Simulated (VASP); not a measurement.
OSZICAR of a VASP run on CaF$_{2}$ (fluorite):

### OSZICAR
```
       N       E                     dE             d eps       ncg     rms          rms(c)
DAV:   1     0.226468392929E+03    0.22647E+03   -0.14010E+04   512   0.151E+03
DAV:   2    -0.752453098324E+01   -0.23399E+03   -0.22783E+03   656   0.389E+02
DAV:   3    -0.175046330038E+02   -0.99801E+01   -0.99733E+01   576   0.898E+01
DAV:   4    -0.178599820899E+02   -0.35535E+00   -0.35526E+00   872   0.132E+01
DAV:   5    -0.178622113282E+02   -0.22292E-02   -0.22292E-02   584   0.107E+00    0.819E+00
DAV:   6    -0.164812877779E+02    0.13809E+01   -0.76712E+00   552   0.192E+01    0.320E+00
DAV:   7    -0.165099881397E+02   -0.28700E-01   -0.20042E-01   672   0.389E+00    0.173E+00
DAV:   8    -0.165547782295E+02   -0.44790E-01   -0.52157E-02   656   0.261E+00    0.213E-01
DAV:   9    -0.165634566839E+02   -0.86785E-02   -0.14110E-02   656   0.938E-01    0.155E-01
DAV:  10    -0.165651269120E+02   -0.16702E-02   -0.30285E-03   600   0.392E-01    0.391E-02
DAV:  11    -0.165651530617E+02   -0.26150E-04   -0.21846E-04   648   0.127E-01    0.162E-02
DAV:  12    -0.165651784411E+02   -0.25379E-04   -0.62233E-05   600   0.665E-02    0.568E-03
DAV:  13    -0.165651790983E+02   -0.65718E-06   -0.88053E-06   688   0.234E-02
   1 F= -.16565179E+02 E0= -.16565179E+02  d E =-.165652E+02
       N       E                     dE             d eps       ncg     rms          rms(c)
DAV:   1    -0.165678219344E+02   -0.26435E-02   -0.60140E-02   624   0.253E+00    0.388E-01
DAV:   2    -0.165655020943E+02    0.23198E-02   -0.11591E-02   536   0.876E-01    0.968E-02
DAV:   3    -0.165652942682E+02    0.20783E-03   -0.37821E-04   744   0.244E-01    0.431E-02
DAV:   4    -0.165652601279E+02    0.34140E-04   -0.30814E-04   824   0.142E-01    0.162E-02
DAV:   5    -0.165652602374E+02   -0.10954E-06   -0.46710E-06   592   0.232E-02
   2 F= -.16565260E+02 E0= -.16565260E+02  d E =-.811392E-04
```

Task: Which electronic solver shows in the log?

Result: It is blocked Davidson (ALGO = Normal, or the opening steps of other solvers). The INCAR had ALGO = Normal.

Task: Can the final energy be trusted as converged?

Result: The calculation finished and met its thresholds. It stopped with EDIFF = 1E-6, NELM = 100, NSW = 60 and EDIFFG = -0.02 after 2 ionic steps (revPBE GGA, plane waves, VASP's PBE PAW potentials (set 64)).

The compound is CaF2 in the fluorite structure. This run relaxes it. Symmetry was kept, so distortions that lower it aren't found. The start is the result of an earlier pass.
